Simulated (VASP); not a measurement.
Calculation: PBE GGA, VASP's PBE PAW potentials (set 64) (plane waves; VASP).

A VASP calculation is set up with these files.

### POSCAR
```
SnSi215
1.0
 16.4056120506   0.0000000000   0.0000000000
  0.0000000000  16.4056120506   0.0000000000
  0.0000000000   0.0000000000  16.4056120506
Si Sn
215 1
Cart
 10.9381621240  16.4054359380  16.4053867392
 12.3044054115   1.3673700446   1.3674069802
 13.6716844739   2.7340388019   0.0001482985
 15.0385091271   4.1006457116   1.3672779829
 13.6717033206   0.0000968128   2.7339288301
 15.0387380821   1.3670155407   4.1005013799
  5.4665907598  16.3991051862  16.3999609325
  6.8378121219   1.3525787202   1.3523283509
  8.2032451478   2.7338134806  16.4032139619
  9.5707347024   4.1000173159   1.3654449347
 10.9376793790   5.4681656723  16.4040900593
 12.3186057713   6.8335929496   1.3523407273
 13.6772267195   8.2034484609  16.3988041662
 15.0388143551   9.5702739918   1.3674210841
  8.2031735455  16.4036958964   2.7340507550
  9.5701115319   1.3663772656   4.1007975406
 10.9365575058   2.7345202918   2.7348431428
 12.3070891596   4.0998129479   4.1004452547
 13.6730420973   5.4678783001   2.7329203870
 15.0381214756   6.8354294266   4.1007668145
 10.9373682154  16.4043908480   5.4681229439
 12.3179677587   1.3529989680   6.8335697439
 13.6735566528   2.7324541296   5.4680555398
 15.0381991873   4.1009194031   6.8353127155
 13.6765209631  16.3985923468   8.2035138996
 15.0380285115   1.3667871647   9.5703532817
  0.0000402462   0.0000598657   0.0000511232
  1.3675830945   1.3677070471   1.3676031667
  2.7336763855   2.7336907814  16.4040290780
  4.1003657826   4.1004808909   1.3631247152
  5.4675162332   5.4675461341  16.4029907849
  6.8361044175   6.8361357555   1.3608302870
  8.2048866162   8.2048844441  16.4020155205
  9.5708705014   9.5710687534   1.3639431682
 10.9369017628  10.9369949434  16.4040390067
 12.3036926123  12.3037062371   1.3664105230
 13.6715170103  13.6715776405  16.4053628805
 15.0384946360  15.0385604110   1.3670365481
  2.7337610073  16.4040161914   2.7337244310
  4.1003632463   1.3630272609   4.1003883567
  5.4683057959   2.7104724633   2.7105215817
  6.8326991784   4.0683193881   4.0676123489
  8.2015098950   5.4680018196   2.7284204588
  9.6053398555   6.8359131691   4.0645738146
 10.9617435655   8.2031729811   2.7084824216
 12.3072824112   9.5695071213   4.0999402817
 13.6724232711  10.9372206305   2.7340729780
 15.0393117848  12.3045588138   4.1012047000
  5.4674814533  16.4030075678   5.4674664848
  6.8359849387   1.3610635502   6.8360927990
  8.2005011320   2.7296676758   5.4686899727
  9.6041785252   4.0660015639   6.8365819307
 10.9417866897   5.4679673875   5.4688040294
 12.3101222390   6.8349783412   6.8351188471
 13.6736263389   8.2035791332   5.4677096340
 15.0382240992   9.5709484002   6.8356775320
  8.2048151287  16.4022129390   8.2048304893
  9.5710375352   1.3638163955   9.5711283435
 10.9605308873   2.7091309354   8.2031729237
 12.3069689934   4.1001053862   9.5694352302
 13.6736524566   5.4676939782   8.2036827724
 15.0381593233   6.8356826325   9.5710279067
 10.9369585344  16.4039824336  10.9370334687
 12.3036650721   1.3665030769  12.3036579882
 13.6724065111   2.7342763518  10.9371627105
 15.0391944682   4.1013263509  12.3044392842
 13.6715269816  16.4053350566  13.6715217433
 15.0385249618   1.3671093447  15.0385304412
 16.3989097658   5.4662306796  16.3987884857
  1.3517203704   6.8382440046   1.3517555571
  2.7345271674   8.2033093380  16.4039180169
  4.1012671282   9.5708141498   1.3661524956
  5.4683223836  10.9379614505  16.4041576504
  6.8333832334  12.3179080374   1.3534500305
  8.2035722740  13.6762097848  16.3991234391
  9.5702026109  15.0382039302   1.3668883266
 16.4039868795   2.7336282366   2.7336388396
  1.3630569420   4.1003942037   4.1003540460
  2.7097258423   5.4685717670   2.7098326133
  4.0662054495   6.8344578928   4.0672397610
  5.4691369157   8.2012449936   2.7294721062
  6.8386053677   9.6027544410   4.0670407905
  8.2031755191  10.9601593051   2.7096680256
  9.5695199603  12.3071294633   4.1000843706
 10.9370961939  13.6723838057   2.7343372921
 12.3040435217  15.0395063438   4.1012434878
 16.3997249640  16.3989810991   5.4665141357
  1.3523224481   1.3522981432   6.8378107521
  2.7103576405   2.7103602982   5.4683472414
  4.0669737391   4.0680811179   6.8332551384
  5.3611737680   5.3639459506   5.3621305515
  8.3132815120   8.3094527703   5.3572208686
  9.6049682438   9.6036465536   6.8316862746
 10.9612833028  10.9611537542   5.4660384288
 12.3183017770  12.3183447695   6.8388921099
 13.6780609826  13.6784063371   5.4689015641
 15.0391283487  15.0383455697   6.8360149331
  2.7343641973  16.4039510218   8.2032447950
  4.1011227769   1.3665761771   9.5702534798
  5.4691133097   2.7300272557   8.2003558865
  6.8371759303   4.0673027750   9.6029624543
  8.3107465398   5.3594433959   8.3091497537
  9.6040569826   6.8324915621   9.6039016657
 10.9413422190   8.2008418109   8.2014073189
 12.3051401549   9.5703821556   9.5705198545
 13.6724908409  10.9372422400   8.2035784392
 15.0378198026  12.3036822423   9.5704282340
  5.4681958488  16.4045224883  10.9374230676
  6.8337600785   1.3535619840  12.3173722858
  8.2030752857   2.7100196734  10.9594083480
  9.5694298410   4.1001942603  12.3068033411
 10.9607583790   5.4660019788  10.9607202326
 12.3177823195   6.8387912909  12.3177204392
 13.6725430878   8.2034379317  10.9374080253
 15.0379191977   9.5705475537  12.3036336292
  8.2035334206  16.3990126717  13.6757919568
  9.5703264471   1.3666450167  15.0378588562
 10.9370685899   2.7343447206  13.6722772939
 12.3042722242   4.1013208862  15.0391943239
 13.6777509805   5.4687314412  13.6778074027
 15.0384569228   6.8359058161  15.0382167577
 16.4055379186  10.9380309480  16.4056039429
  1.3676263610  12.3043637314   1.3676689352
  2.7340385607  13.6718711714   0.0002239973
  4.1007873133  15.0375261340   1.3682542497
 16.4044240005   8.2034837067   2.7350281275
  1.3666458090   9.5708381972   4.1019090060
  2.7353582412  10.9359521781   2.7355123785
  4.1032271149  12.3015415904   4.1034160403
  5.4675268985  13.6712062175   2.7344584279
  6.8350795638  15.0377616841   4.1007944104
 16.4031277553   5.4676924065   5.4675778395
  1.3609868868   6.8361965038   6.8363540650
  2.7301288474   8.2018859215   5.4706162015
  4.0690251887   9.6019885204   6.8401784625
  5.4715098907  10.9375230122   5.4714402850
  6.8356580798  12.3089841735   6.8356121031
  8.2033557593  13.6732832959   5.4678365741
  9.5708111049  15.0380208222   6.8356223944
 16.4033696561   2.7339744984   8.2032722006
  1.3654837946   4.1002594201   9.5710046780
  2.7286247235   5.4684334201   8.2020282008
  4.0662827003   6.8364797369   9.6049059156
  5.3602908557   8.3093735984   8.3139067085
  6.8328777026   9.6048044223   9.6057974851
  8.2015349972  10.9394850020   8.2009777888
  9.5699190563  12.3043774284   9.5696717434
 10.9371372309  13.6723912211   8.2036556916
 12.3035393116  15.0377908861   9.5705735090
 16.4053687718  16.4054741089  10.9381445962
  1.3674592551   1.3673818911  12.3043795497
  2.7349854631   2.7346082324  10.9365569464
  4.1012368353   4.0997337023  12.3065793027
  5.4696298355   5.4680462805  10.9412985604
  6.8353260729   6.8350261931  12.3100383867
  8.2024551585   8.2010139271  10.9415766552
  9.5709823779   9.5704590356  12.3054297385
 10.9358724304  10.9360731449  10.9355567422
 12.3039571002  12.3039649175  12.3038930281
 13.6712376506  13.6714552366  10.9370219110
 15.0381478771  15.0381800518  12.3044463140
  2.7339447829   0.0001000496  13.6717166896
  4.1005333479   1.3670242127  15.0387209366
  5.4682140541   2.7323927070  13.6733764224
  6.8352891915   4.1008524370  15.0381178827
  8.2037091575   5.4676505131  13.6736353833
  9.5710086482   6.8356204995  15.0381535223
 10.9378221111   8.2033237241  13.6729231271
 12.3038789882   9.5706100738  15.0380737270
 13.6712635469  10.9369975667  13.6712525502
 15.0381642220  12.3044737146  15.0381664220
  0.0001990870  13.6718807703   2.7340071341
  1.3681416924  15.0376155085   4.1007776028
 16.4042955954  10.9379619886   5.4683530589
  1.3540081346  12.3173907405   6.8334974148
  2.7343098357  13.6712319808   5.4675270953
  4.1008003771  15.0377269813   6.8351217771
 16.4020442647   8.2049206250   8.2049197047
  1.3640140306   9.5710077360   9.5708927393
  2.7103163360  10.9596627400   8.2033842690
  4.1001856736  12.3071979272   9.5696646430
  5.4678415630  13.6732665556   8.2033635077
  6.8356573383  15.0380584009   9.5707966614
 16.4040300755   5.4682615713  10.9378595323
  1.3528130284   6.8335975022  12.3182831041
  2.7091011346   8.2032159097  10.9612252023
  4.0999842734   9.5695745975  12.3073915610
  5.4663388369  10.9616222050  10.9617654178
  6.8389612793  12.3186971440  12.3186023704
  8.2037179821  13.6722958389  10.9369334142
  9.5705047531  15.0376392818  12.3034598199
  0.0001871224   2.7340482006  13.6717172818
  1.3674806677   4.1007154436  15.0383044408
  2.7331987476   5.4678644735  13.6726807162
  4.1007744037   6.8353659664  15.0380298076
  5.4677681939   8.2034753776  13.6735617139
  6.8356720755   9.5708769193  15.0381587951
  8.2036486782  10.9373279265  13.6726181320
  9.5704135805  12.3036597633  15.0377715586
 10.9370090933  13.6714123983  13.6712496710
 12.3044406671  15.0381752040  15.0381510172
 16.3996025535  13.6758955697   8.2033997887
  1.3670036597  15.0383709557   9.5701706380
 16.4041523760  10.9368987163  10.9367908346
  1.3663957793  12.3037305683  12.3037266326
  2.7343362799  13.6723800751  10.9370373962
  4.1012074545  15.0394999489  12.3040631051
 16.3989563200   8.2034454603  13.6767439007
  1.3671632962   9.5702652000  15.0386149006
  2.7340774518  10.9372525066  13.6724387793
  4.1011699742  12.3044958327  15.0393470946
  5.4688481851  13.6786897998  13.6784321366
  6.8359851257  15.0388990081  15.0389346017
 16.4053732899  13.6715725302  13.6715242075
  1.3670197011  15.0385496210  15.0385027797
  6.8378364449   6.8374690724   6.8360651342
```

### KPOINTS
```
Regular mesh
0
gamma
1 1 1
0 0 0
```

### INCAR
```
SYSTEM = SnSi215
PREC = Normal; ENCUT = 400; LREAL = Auto
LASPH = .TRUE.; ISYM = 0; NELECT = 865.0
EDIFF = 1E-6; NELM = 100; NELMIN = 4
ALGO = Fast; LMAXMIX = 4
ISMEAR = 0; SIGMA = 0.05
GGA = PE
ISPIN = 2; MAGMOM = 216*0.0046; NUPDOWN = 1
LWAVE = .FALSE.; LCHARG = .FALSE.; LORBIT = 11
LHYPERFINE = .TRUE.
```

POTCAR, in this order: Si Sn (PBE.64 set). Program: vasp_gam. Read from the step before: WAVECAR.

### Question
What will the output report for the number of irreducible k-points (NKPTS), largest plane-wave count, FFT grid (NGX, NGY, NGZ)?

### Answer

```yaml
number of irreducible k-points (NKPTS): 1
largest_plane_wave_count: 40135
FFT grid (NGX, NGY, NGZ): 80 × 80 × 80
```

The cell is a supercell with a defect, built from Si (diamond): Sn_Si, charge -1.
